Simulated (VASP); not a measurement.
# YP (P-6m2) in VASP: settings compared, part 2 of 3

VASP 6.6.1. Earlier steps stand in the parts before.

## (3) Single point, r2SCAN (23.66 Å³/atom)

Input file POSCAR:

```
YP
1.0
    3.9109796256      0.0000000000      0.0000000000
   -1.9554898128      3.3870077095      0.0000000000
    0.0000000000      0.0000000000      3.5718415650
Y P
1 1
Direct
    0.0000000000      0.0000000000      0.0000000000
    0.6666666667      0.3333333333      0.5000000000
```

Input file INCAR.step1:

```
SYSTEM = YP
  PREC = Accurate
  ENCUT = 550
  ISMEAR = 0
  SIGMA = 0.05
  LREAL = .FALSE.
  LASPH = .TRUE.
  NELM = 120
  NBANDS = 15
  GGA = PE
  ALGO = Normal
  EDIFF = 1E-5
  LWAVE = .TRUE.
  LCHARG = .FALSE.
  GGA_COMPAT = .FALSE.
```

Input file INCAR.step2:

```
SYSTEM = YP
  PREC = Accurate
  ENCUT = 550
  EDIFF = 1E-6
  ISMEAR = 0
  SIGMA = 0.05
  LREAL = .FALSE.
  LASPH = .TRUE.
  NELM = 120
  ALGO = Normal
  ISIF = 2
  LWAVE = .FALSE.
  LCHARG = .FALSE.
  METAGGA = R2SCAN
  LMIXTAU = .TRUE.
  NBANDS = 15
  ISTART = 1
  GGA_COMPAT = .FALSE.
```

Input file KPOINTS:

```
Automatic mesh
0
G
  10 10 10
  0 0 0
```

Potentials or basis: VASP PAW PBE potentials, release 64 (Y_sv, P).

The run is started by

```bash
$ cat potpaw_PBE.64/Y_sv/POTCAR potpaw_PBE.64/P/POTCAR > POTCAR
$ cp INCAR.step1 INCAR
$ mpirun -np 1 vasp_std > vasp.out
$ cp INCAR.step2 INCAR
$ mpirun -np 1 vasp_std > vasp.out
```

OUTCAR:

```text
SYSTEM = YP
   PREC = Accurate
   ENCUT = 550
   EDIFF = 1E-6
   ISMEAR = 0
   LREAL = .FALSE.
   LASPH = .TRUE.
   NELM = 120
   ISIF = 2
   METAGGA = R2SCAN
   ISTART = 1

 ion  position               nearest neighbor table
   1  0.000  0.000  0.000-   2 2.88   2 2.88   2 2.88   2 2.88   2 2.88   2 2.88
   2  0.667  0.333  0.500-   1 2.88   1 2.88   1 2.88   1 2.88   1 2.88   1 2.88

  LATTYP: Found a hexagonal cell.
 ALAT       =     3.9109796256
 C/A-ratio  =     0.9132856488

  Lattice vectors:

 A1 = (   3.9109796256,   0.0000000000,   0.0000000000)
 A2 = (  -1.9554898128,   3.3870077095,   0.0000000000)
 A3 = (   0.0000000000,   0.0000000000,   3.5718415650)

Analysis of symmetry for initial positions (statically):
=====================================================================
 Subroutine PRICEL returns:
 Original cell was already a primitive cell.

 Routine SETGRP: Setting up the symmetry group for a
 hexagonal supercell.

 Subroutine GETGRP returns: Found 12 space group operations
 (whereof 12 operations were pure point group operations)
 out of a pool of 24 trial point group operations.

The static configuration has the point symmetry D_3h.

Analysis of symmetry for dynamics (positions and initial velocities):
=====================================================================
 Subroutine PRICEL returns:
 Original cell was already a primitive cell.

 Routine SETGRP: Setting up the symmetry group for a
 hexagonal supercell.

 Subroutine GETGRP returns: Found 12 space group operations
 (whereof 12 operations were pure point group operations)
 out of a pool of 24 trial point group operations.

The dynamic configuration has the point symmetry D_3h.

 Subroutine INISYM returns: Found 12 space group operations
 (whereof 12 operations are pure point group operations),
 and found     1 'primitive' translations

----------------------------------------------------------------------------------------

                                     Primitive cell

  volume of cell :      47.3145

  direct lattice vectors                    reciprocal lattice vectors
     3.910979626  0.000000000  0.000000000     0.255690414  0.147622929  0.000000000
    -1.955489813  3.387007710  0.000000000     0.000000000  0.295245859  0.000000000
     0.000000000  0.000000000  3.571841565     0.000000000  0.000000000  0.279967625

  length of vectors
     3.910979626  3.910979626  3.571841565     0.295245859  0.295245859  0.279967625

  position of ions in fractional coordinates (direct lattice)
     0.000000000  0.000000000  0.000000000
     0.666666667  0.333333333  0.500000000

  ion indices of the primitive-cell ions
   primitive index   ion index
                 1           1
                 2           2

----------------------------------------------------------------------------------------

 KPOINTS: Automatic mesh

Automatic generation of k-mesh.
 Grid dimensions read from file:
 generate k-points for:   10   10   10

 Generating k-lattice:

  Cartesian coordinates                     Fractional coordinates (reciprocal lattice)
     0.025569041  0.014762293  0.000000000     0.100000000 -0.000000000  0.000000000
     0.000000000  0.029524586  0.000000000     0.000000000  0.100000000  0.000000000
     0.000000000  0.000000000  0.027996763     0.000000000  0.000000000  0.100000000

  Length of vectors
[... 39 lines left out ...]
   total plane-waves  NPLWV =  25200
   dimension x,y,z NGX =    30 NGY =   30 NGZ =   28
   dimension x,y,z NGXF=    60 NGYF=   60 NGZF=   56
   ions per type =               1   1
   NGX,Y,Z   is equivalent  to a cutoff of  12.75, 12.75, 13.03 a.u.
   NGXF,Y,Z  is equivalent  to a cutoff of  25.50, 25.50, 26.06 a.u.
 SYSTEM =  YP
   PREC   = accura    normal or accurate (medium, high low for compatibility)
   ISTART =      1    job   : 0-new  1-cont  2-samecut
   ICHARG =      0    charge: 1-file 2-atom 10-const
   ISPIN  =      1    spin polarized calculation?
   LNONCOLLINEAR =      F non collinear calculations
   LSORBIT =      F    spin-orbit coupling
   LASPH  =      T    aspherical Exc in radial PAW
   ENCUT  =  550.0 eV  40.42 Ry    6.36 a.u.   7.48  7.48  6.83*2*pi/ulx,y,z
   NELM   =    120;   NELMIN=  2; NELMDL=  0     # of ELM steps
   EDIFF  = 0.1E-05   stopping-criterion for ELM
   LREAL  =      F    real-space projection
   EDIFFG = 0.1E-04   stopping-criterion for IOM
   NSW    =      0    number of steps for IOM
   IBRION =     -1    ionic relax: 0-MD 1-quasi-New 2-CG
   NFREE  =      0    steps in history (QN), initial steepest desc. (CG)
   ISIF   =      2    stress and relaxation
   ISYM   =      2    0-nonsym 1-usesym 2-fastsym
   POTIM  = 0.5000    time-step for ionic-motion
   TEBEG  =    0.0;   TEEND  =   0.0 temperature during run
   PSTRESS=    0.0 pullay stress
   NELECT =      16.0000    total number of electrons
   NUPDOWN=      -1.0000    fix difference up-down
   EMIN   =  10.00;   EMAX   =-10.00  energy-range for DOS
   EFERMI =   0.00;   METHOD = LEGACY
   ISMEAR =     0;   SIGMA  =   0.05  broadening in eV -4-tet -1-fermi 0-gaus
   EFERMI_NEDOS =   21; number of points for ismear=-14 and -15
   IALGO  =     38    algorithm
   IMIX   =      4    mixing-type and parameters
     AMIX     =   0.40;   BMIX     =  1.00
     AMIX_MAG =   1.60;   BMIX_MAG =  1.00
  volume/ion in A,a.u.               =      23.66       159.65
  Fermi-wavevector in a.u.,A,eV,Ry     =   1.140557  2.155339 17.699403  1.300869
  Thomas-Fermi vector in A             =   2.277258
   LORBIT       =      0    0 simple, 1 ext, 2 COOP (PROOUT), +10 PAW based schemes
   METAGGA = R2SCAN    functional components
   LHFCALC =     F    Hartree Fock is set to
   AEXX    =    0.0000 exact exchange contribution
   IVDW    =     0    specifies the selected vdW correction
   LEPSILON=     F    determine dielectric tensor
   LRPA    =     F    only Hartree local field effects (RPA)
 non-spin polarized calculation
 Gauss-broadening in eV      SIGMA  =   0.05
  energy-cutoff  :      550.00
  volume of cell :       47.31
 maximum number of plane-waves:      1410
 NGX is ok and might be reduce to    30
   NGX = 15   NGY = 15   NGZ = 13

 number of electron      16.0000000 magnetization

 Free energy of the ion-electron system (eV)
  ---------------------------------------------------
  ext. energy  EPLUGINS =         0.00000000
  ---------------------------------------------------
  free energy    TOTEN  =       -32.30391173 eV

  energy without entropy =      -32.30366433  energy(sigma->0) =      -32.30378803

 E-fermi :   4.5920     XC(G=0): -10.3583

 val. band max:        4.5852037709   @ k =   0.1000   0.0000   0.0000
 cond. band min:       4.6738285810   @ k =   0.4000   0.0000   0.0000
 fundamental gap:      0.0886248101
 Fermi energy:         4.5920172535

 k-point     1 :       0.0000    0.0000    0.0000
  band No.  band energies     occupation
      1     -39.5579      2.00000
      2     -18.8567      2.00000
      3     -18.8566      2.00000
      4     -18.6835      2.00000
      5      -6.4970      2.00000
      6       3.1720      2.00000
      7       3.1720      2.00000
      8       4.4503      1.99994
      9       4.8284      0.00000
     10       8.1134      0.00000
     11       8.7069      0.00000
     12       8.7069      0.00000
     13       9.3763      0.00000
     14       9.3763      0.00000
[... 401 lines left out ...]
      2     -19.0781      2.00000
      3     -18.9178      2.00000
      4     -18.6856      2.00000
      5      -5.2180      2.00000
      6       0.5431      2.00000
      7       3.0508      2.00000
      8       3.3918      2.00000
      9       5.2707      0.00000
     10       7.9174      0.00000
     11       8.6331      0.00000
     12       9.2566      0.00000
     13       9.9720      0.00000
     14      11.6702      0.00000
     15      13.2431      0.00000

 [... further k-points ...]

------------------------ aborting loop because EDIFF is reached ----------------------------------------

  FORCE on cell =-STRESS in cart. coord.  units (eV):
  Direction    XX          YY          ZZ          XY          YZ          ZX
  --------------------------------------------------------------------------------------
  -------------------------------------------------------------------------------------
  Total       -0.0666710     -0.0666710     -0.0653500      0.0000000      0.0000000      0.0000000
  in kB       -2.2576340     -2.2576340     -2.2129010      0.0000000      0.0000000      0.0000000
  external PRESSURE =      -2.2427230 kB  Pullay stress =       0.0000000 kB

 VOLUME and BASIS-vectors are now :
 -----------------------------------------------------------------------------
  energy-cutoff  :      550.00
  volume of cell :       47.31
      direct lattice vectors                 reciprocal lattice vectors
     3.910979626  0.000000000  0.000000000     0.255690414  0.147622929  0.000000000
    -1.955489813  3.387007710  0.000000000     0.000000000  0.295245859  0.000000000
     0.000000000  0.000000000  3.571841565     0.000000000  0.000000000  0.279967625

 POSITION                                       TOTAL-FORCE (eV/Angst)
 -----------------------------------------------------------------------------------
      0.00000      0.00000      0.00000        -0.000000      0.000000      0.000000
      1.95549      1.12900      1.78592         0.000000      0.000000      0.000000
 -----------------------------------------------------------------------------------
    total drift:                               -0.000000      0.000000      0.000000

  FREE ENERGIE OF THE ION-ELECTRON SYSTEM (eV)
  ---------------------------------------------------
  free  energy   TOTEN  =       -32.3039117281 eV

  energy  without entropy=      -32.3036643253  energy(sigma->0) =      -32.30378803
```

Run time: 96 s. Hardware: 1 thread of AMD EPYC 9R45 (Zen 5), shared host; peak memory 0.2 GiB.

What came out:

```
Free energy            : -32.3039 eV
Pressure               : -0.2 GPa
Band gap on the k mesh : zero (bands 8 and 9 overlap by 0.02 eV)
```

Caveat: semilocal functionals underestimate gaps, and a narrow one can read as zero; the PAW data sets were made with another functional, which shifts forces and pressure a little.

[end of part 2 of 3]

The gap in the log of VASP goes by the Fermi energy; the results here count the filled bands.